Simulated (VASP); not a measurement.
Method: PBE GGA, VASP's PBE PAW potentials (set 64) (plane waves; VASP 6.6.1).

VASP input:

**POSCAR**
```
Ca
1
    0.0000000000     2.8517310000     2.7956580000
    2.8017530000     0.0000000000     2.7956580000
    2.8017530000     2.8517310000     0.0000000000
Ca
1
Direct
  0.0000000000   0.0000000000   0.0000000000
```

File KPOINTS:
```
Automatic
0
gamma
  10 10 10
0 0 0
```

**INCAR**
```
SYSTEM = Ca
PREC = Accurate
ENCUT = 400
EDIFF = 1E-2
NELM = 100
ALGO = Normal
LREAL = .FALSE.
LASPH = .TRUE.
ISMEAR = 1
SIGMA = 0.1
GGA = PE
LWAVE = .FALSE.
LCHARG = .FALSE.
ISIF = 2
```

POTCAR, in this order: Ca_sv (PBE.64 set). Program: vasp_std.

### Question
What will the output report for the number of irreducible k-points (NKPTS), number of bands (NBANDS), largest plane-wave count, number of space-group operations, FFT grid (NGX, NGY, NGZ)?

### Answer

```json
{
 "number of irreducible k-points (NKPTS)": "171",
 "number of bands (NBANDS)": "9",
 "largest_plane_wave_count": "845",
 "number_of_space_group_operations": "8",
 "FFT grid (NGX, NGY, NGZ)": "28 × 28 × 28"
}
```

The crystal is fcc Ca with its cell strained to face-centred orthorhombic (Fmmm), which lowers the symmetry. The cell was not relaxed at this level. The run is one of a series of settings (EDIFF = 1E-2 against the base run), some of them coarse on purpose.
